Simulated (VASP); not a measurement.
OSZICAR of a VASP run on PbI2 (space group P-3m1):

### OSZICAR
```
       N       E                     dE             d eps       ncg     rms          rms(c)
DAV:   1     0.930071247920E+02    0.93007E+02   -0.62259E+03   312   0.102E+03
DAV:   2    -0.114347424056E+01   -0.94151E+02   -0.91316E+02   440   0.153E+02
DAV:   3    -0.871370809110E+01   -0.75702E+01   -0.75412E+01   377   0.502E+01
DAV:   4    -0.886107454460E+01   -0.14737E+00   -0.14728E+00   403   0.880E+00
DAV:   5    -0.886295382993E+01   -0.18793E-02   -0.18793E-02   395   0.101E+00    0.748E+00
DAV:   6    -0.864520300442E+01    0.21775E+00   -0.24850E-01   322   0.307E+00    0.464E+00
DAV:   7    -0.864298881543E+01    0.22142E-02   -0.21845E-01   342   0.245E+00    0.218E+00
DAV:   8    -0.864180045373E+01    0.11884E-02   -0.18015E-02   332   0.794E-01    0.143E+00
DAV:   9    -0.864016227691E+01    0.16382E-02   -0.44498E-03   352   0.369E-01    0.386E-01
DAV:  10    -0.864014210073E+01    0.20176E-04   -0.82981E-04   368   0.163E-01    0.108E-01
DAV:  11    -0.864015651133E+01   -0.14411E-04   -0.25154E-05   382   0.313E-02    0.621E-02
DAV:  12    -0.864017850165E+01   -0.21990E-04   -0.27322E-05   332   0.389E-02    0.680E-02
DAV:  13    -0.864017890253E+01   -0.40088E-06   -0.25340E-06   363   0.826E-03
   1 F= -.86401789E+01 E0= -.86401789E+01  d E =-.864018E+01
       N       E                     dE             d eps       ncg     rms          rms(c)
DAV:   1    -0.864152893854E+01   -0.13504E-02   -0.20684E-02   317   0.703E-01    0.199E-01
DAV:   2    -0.864056738956E+01    0.96155E-03   -0.16220E-03   317   0.236E-01    0.779E-02
DAV:   3    -0.864037409127E+01    0.19330E-03   -0.60393E-04   342   0.118E-01    0.433E-02
DAV:   4    -0.864036035693E+01    0.13734E-04   -0.14543E-05   373   0.281E-02    0.440E-02
DAV:   5    -0.864034795146E+01    0.12405E-04   -0.40084E-05   352   0.316E-02    0.181E-02
DAV:   6    -0.864034813018E+01   -0.17872E-06   -0.25831E-06   329   0.948E-03
   2 F= -.86403481E+01 E0= -.86403481E+01  d E =-.169228E-03
```

Which electronic solver shows in the log?

It is blocked Davidson (ALGO = Normal, or the opening steps of other solvers). The INCAR had ALGO = Normal.

Can the final energy be trusted as converged?

The run converged. It stopped with EDIFF = 1E-6, NELM = 100, NSW = 60 and EDIFFG = -0.02 after 2 ionic steps (PBE GGA, plane waves, VASP's PBE PAW potentials (set 64)).

The structure comes from a computed database's PbI2 entry (P-3m1); how it stands against other phases isn't given here. This run relaxes it. Symmetry was kept, so distortions that lower it aren't found. The start is the result of an earlier pass.
